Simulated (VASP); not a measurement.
Method: PBE GGA, VASP's PBE PAW potentials (set 64) (plane waves; VASP).

The input files of a VASP run:

File POSCAR:
```
B31N32
7.2488850
  0.9999999760   0.0000000000   0.0000000000
  0.0000000000   0.9999999760   0.0000000000
  0.0000000000   0.0000000000   0.9999999760
B N
31 32
Direct
  0.4989359095   0.9993796975   0.9993117528
  0.7492536554   0.2490476667   0.9987136142
  0.7492467192   0.9986983731   0.2490190392
  0.9992480641   0.9991861903   0.9991310403
  0.2494138261   0.2490822598   0.9993681857
  0.4987469680   0.4984245810   0.9987130666
  0.7495482018   0.7491726249   0.9994543234
  0.2493267391   0.9994910741   0.2489598032
  0.4978394181   0.2516593086   0.2516500676
  0.7472153657   0.5008617787   0.2512752971
  0.4987314709   0.9987498069   0.4983811655
  0.7472946705   0.2511639331   0.5008534847
  0.7496025579   0.9994481745   0.7492222445
  0.9995206792   0.5007267263   0.9992919839
  0.2488858919   0.7492653089   0.9986682942
  0.9997770938   0.2492675271   0.2492151433
  0.2502262235   0.4993466433   0.2503879673
  0.4994694277   0.7483117230   0.2500190366
  0.9995146067   0.9993720722   0.5007166029
  0.2502679623   0.2504270152   0.4992921206
  0.7492560469   0.7493570796   0.4984736953
  0.2489195636   0.9987222476   0.7492284603
  0.4995777867   0.2500543451   0.7482117794
  0.7492628799   0.4984243052   0.7493216275
  0.9989604715   0.7491577281   0.2487527664
  0.9991408888   0.4984528116   0.4984223343
  0.2505936850   0.7477457849   0.5002088678
  0.9990464398   0.2488249009   0.7491442238
  0.2507499850   0.5003162978   0.7475493450
  0.4975251298   0.7486531437   0.7486138288
  0.9997459196   0.7493795166   0.7493772254
  0.6271811267   0.1228755494   0.1228987573
  0.8770095315   0.3728997043   0.1233433233
  0.8770240155   0.1232966945   0.3728897980
  0.1258504267   0.1246598559   0.1245810477
  0.3758309175   0.3750433924   0.1248533054
  0.6259703010   0.6251924133   0.1254810283
  0.8758520060   0.8745961669   0.1244216075
  0.3758027729   0.1248397233   0.3749983890
  0.6373780760   0.3621985029   0.3623375933
  0.8756329045   0.6248074850   0.3749851437
  0.6260391009   0.1253951695   0.6252121540
  0.8756608555   0.3749582675   0.6248122291
  0.8759079069   0.1244521679   0.8746171072
  0.1239960691   0.6251658154   0.1229018014
  0.3748935051   0.8759307582   0.1233058391
  0.1255959496   0.3751592810   0.3751425128
  0.3637497964   0.6359747320   0.3621800925
  0.6255458499   0.8749584721   0.3751574723
  0.1240593749   0.1229429441   0.6251566167
  0.3639728520   0.3622667729   0.6357399734
  0.6377755204   0.6361077409   0.6361264304
  0.8769348414   0.8757888808   0.6248798871
  0.3749563451   0.1233902207   0.8758444905
  0.6255891108   0.3751381579   0.8749586399
  0.8768934926   0.6248603034   0.8757698410
  0.1250372777   0.8752814041   0.3731687889
  0.1263167363   0.6251911191   0.6251382674
  0.3758075276   0.8747788994   0.6247606899
  0.1251559198   0.3732482042   0.8751724947
  0.3758411464   0.6247858625   0.8747316954
  0.6265322056   0.8750624557   0.8750907664
  0.1256712896   0.8746922365   0.8746788285
```

**INCAR**
```
ALGO = Fast
EDIFF = 1E-6
ENCUT = 400
GGA = PE
ISMEAR = 0
ISPIN = 2
ISYM = 0
LASPH = T
LCHARG = F
LHYPERFINE = T
LORBIT = 11
LREAL = Auto
LWAVE = T
MAGMOM = 63*0.0476
NELECT = 251.0
NELM = 100
NELMIN = 4
NUPDOWN = 3
PREC = Normal
SIGMA = 0.05
SYSTEM = B31N32
```

KPOINTS:
```
Automatic mesh
0
Gamma
1 1 1
0 0 0
```

POTCAR, in this order: B N (PBE.64 set). Program: vasp_gam. Read from the step before: WAVECAR.

The resulting files:

OSZICAR:
```
       N       E                     dE             d eps       ncg     rms          rms(c)
DAV:   1    -0.556375050740E+03   -0.55638E+03   -0.10879E-04   808   0.207E-02    0.233E-02
RMM:   2    -0.556375050348E+03    0.39207E-06   -0.60619E-05   658   0.125E-02    0.261E-02
RMM:   3    -0.556375038778E+03    0.11569E-04   -0.13501E-05   627   0.763E-03    0.247E-03
RMM:   4    -0.556375039019E+03   -0.24110E-06   -0.23910E-06   500   0.309E-03
   1 F= -.55637504E+03 E0= -.55637443E+03  d E =-.122391E-02  mag=     3.0000
```

OUTCAR:
```
------------------------ aborting loop because EDIFF is reached ----------------------------------------
  FORCE on cell =-STRESS in cart. coord.  units (eV):
  Direction    XX          YY          ZZ          XY          YZ          ZX
  --------------------------------------------------------------------------------------
  Total      -32.5112509    -31.9549012    -31.9528741      0.4835781     -3.5658547      0.5841659
  in kB     -136.7510481   -134.4108918   -134.4023655      2.0340591    -14.9989422      2.4571586
  external PRESSURE =    -135.1881018 kB  Pullay stress =       0.0000000 kB
  volume of cell :      380.90
      direct lattice vectors                 reciprocal lattice vectors
     7.248884826  0.000000000  0.000000000     0.137952254  0.000000000  0.000000000
     0.000000000  7.248884826  0.000000000     0.000000000  0.137952254  0.000000000
     0.000000000  0.000000000  7.248884826     0.000000000  0.000000000  0.137952254
 POSITION                                       TOTAL-FORCE (eV/Angst)
 -----------------------------------------------------------------------------------
      3.61673      7.24439      7.24390        -0.002162     -0.004288     -0.000152
      5.43125      1.80532      7.23956        -0.003421      0.004266     -0.003292
      5.43120      7.23945      1.80511        -0.004596     -0.002577      0.005686
      7.24343      7.24299      7.24259         0.002867     -0.000881      0.003002
      1.80797      1.80557      7.24430         0.003841      0.002005      0.000604
      3.61536      3.61302      7.23956         0.000337     -0.003589      0.001527
      5.43339      5.43067      7.24493        -0.003753     -0.000562      0.000332
      1.80734      7.24520      1.80468         0.010324     -0.007455      0.008214
      3.60878      1.82425      1.82418        -0.002768     -0.002350     -0.001392
      5.41648      3.63069      1.82147         0.003348      0.003144      0.000379
      3.61525      7.23982      3.61271         0.000764     -0.001459     -0.002730
      5.41705      1.82066      3.63063         0.001082      0.006432      0.002946
      5.43378      7.24488      5.43103        -0.005887      0.000136     -0.005689
      7.24541      3.62971      7.24375         0.000434      0.002019     -0.001934
      1.80415      5.43134      7.23923         0.004460     -0.002576     -0.001116
      7.24727      1.80691      1.80653         0.002439      0.000139      0.003507
      1.81386      3.61971      1.81503         0.000658      0.000832     -0.001566
      3.62060      5.42443      1.81236         0.005732     -0.001486      0.001546
      7.24537      7.24433      3.62964         0.001385     -0.006781      0.000098
      1.81416      1.81532      3.61931         0.001090      0.000512      0.000069
      5.43127      5.43200      3.61338        -0.004381      0.000308     -0.004454
      1.80439      7.23962      5.43107         0.000465     -0.000474     -0.002527
      3.62138      1.81262      5.42370         0.000688      0.001557      0.002665
      5.43132      3.61302      5.43175        -0.004120     -0.000185      0.001116
      7.24135      5.43056      1.80318         0.000721     -0.005595      0.009937
      7.24266      3.61323      3.61301         0.001550     -0.000176     -0.000700
      1.81652      5.42032      3.62596         0.001482     -0.005108      0.007374
      7.24197      1.80370      5.43046        -0.002561      0.004945     -0.009491
      1.81766      3.62674      5.41890        -0.007294      0.005853      0.004500
      3.60650      5.42690      5.42662        -0.006428     -0.000862     -0.001029
      7.24704      5.43217      5.43215         0.001562     -0.000784     -0.005507
      4.54636      0.89071      0.89088         0.002416     -0.000602     -0.007310
      6.35734      2.70311      0.89410        -0.003383      0.002080     -0.007384
      6.35745      0.89376      2.70304        -0.001293      0.000800     -0.000401
      0.91228      0.90364      0.90307         0.006683      0.001129     -0.000505
      2.72436      2.71865      0.90505        -0.000786      0.004072     -0.000984
      4.53759      4.53195      0.90960         0.000408     -0.001028     -0.006457
      6.34895      6.33985      0.90192        -0.004371     -0.002569      0.002141
      2.72415      0.90495      2.71832         0.000839      0.000072      0.003741
      4.62028      2.62554      2.62654         0.000749      0.006494     -0.010746
      6.34736      4.52916      2.71822         0.000814      0.000543     -0.003332
      4.53809      0.90898      4.53209        -0.002984     -0.000871     -0.001412
      6.34756      2.71803      4.52919         0.001725     -0.002061     -0.000408
      6.34936      0.90214      6.34000        -0.009418      0.002817     -0.005118
      0.89883      4.53175      0.89090         0.004501      0.001029      0.002158
      2.71756      6.34952      0.89383         0.003685     -0.002706      0.004733
      0.91043      2.71949      2.71936        -0.003592     -0.001778     -0.002474
      2.63678      4.61011      2.62540         0.008604     -0.013115      0.012295
      4.53451      6.34247      2.71947         0.004065      0.001436     -0.001657
      0.89929      0.89120      4.53169        -0.002094      0.002943      0.000660
      2.63840      2.62603      4.60841        -0.003662      0.011334      0.001064
      4.62316      4.61107      4.61121        -0.009792      0.001547     -0.003391
      6.35680      6.34849      4.52968        -0.000762      0.002957      0.002134
      2.71802      0.89444      6.34890         0.000367      0.000924      0.001745
      4.53482      2.71933      6.34247        -0.000187      0.001550      0.000731
      6.35650      4.52954      6.34835         0.003515     -0.000265      0.004575
      0.90638      6.34481      2.70506         0.002454     -0.003723      0.000306
      0.91566      4.53194      4.53156        -0.001984      0.000100      0.002716
      2.72419      6.34117      4.52882         0.001763      0.001630      0.005092
      0.90724      2.70563      6.34402        -0.004213     -0.001321      0.000255
      2.72443      4.52900      6.34083        -0.001236      0.003656      0.003763
      4.54166      6.34323      6.34343         0.005077      0.001643     -0.003220
      0.91098      6.34054      6.34045         0.004236     -0.003678     -0.005227
 -----------------------------------------------------------------------------------
    total drift:                                0.062343      0.069233      0.071772
  FREE ENERGIE OF THE ION-ELECTRON SYSTEM (eV)
  ---------------------------------------------------
  free  energy   TOTEN  =      -556.3750390194 eV

  energy  without entropy=     -556.3738151048  energy(sigma->0) =     -556.37442706

 total charge

# of ion       s       p       d       tot
------------------------------------------
    1        0.677   1.351   0.000   2.028
    2        0.672   1.347   0.000   2.018
    3        0.672   1.347   0.000   2.018
    4        0.670   1.342   0.000   2.013
    5        0.671   1.345   0.000   2.016
    6        0.670   1.339   0.000   2.008
    7        0.671   1.343   0.000   2.014
    8        0.671   1.345   0.000   2.017
    9        0.674   1.353   0.000   2.028
   10        0.675   1.350   0.000   2.025
   11        0.670   1.339   0.000   2.008
   12        0.675   1.351   0.000   2.026
   13        0.671   1.343   0.000   2.014
   14        0.677   1.351   0.000   2.028
   15        0.671   1.344   0.000   2.015
   16        0.672   1.347   0.000   2.019
   17        0.674   1.358   0.000   2.032
   18        0.675   1.355   0.000   2.030
   19        0.677   1.351   0.000   2.029
   20        0.674   1.358   0.000   2.033
   21        0.674   1.359   0.000   2.033
...
```
(Selected blocks of OUTCAR.)

At this cut-off the stress carries a Pulay error, which pulls relaxed volumes low. The cell is charged, with a uniform compensating background; the total energy and pressure are not corrected for this, so the large negative pressure is not that of the real crystal. The supercell is sampled at Γ alone, which is coarse: total energies, pressure and levels can be off, energies of defects by several tenths of an eV.

The cell is a supercell with a defect, built from BN (zinc blende): vac_B, charge +2. NUPDOWN holds the total moment at 3 μB, a high-spin state; this run alone doesn't show whether a state of lower spin lies below it.
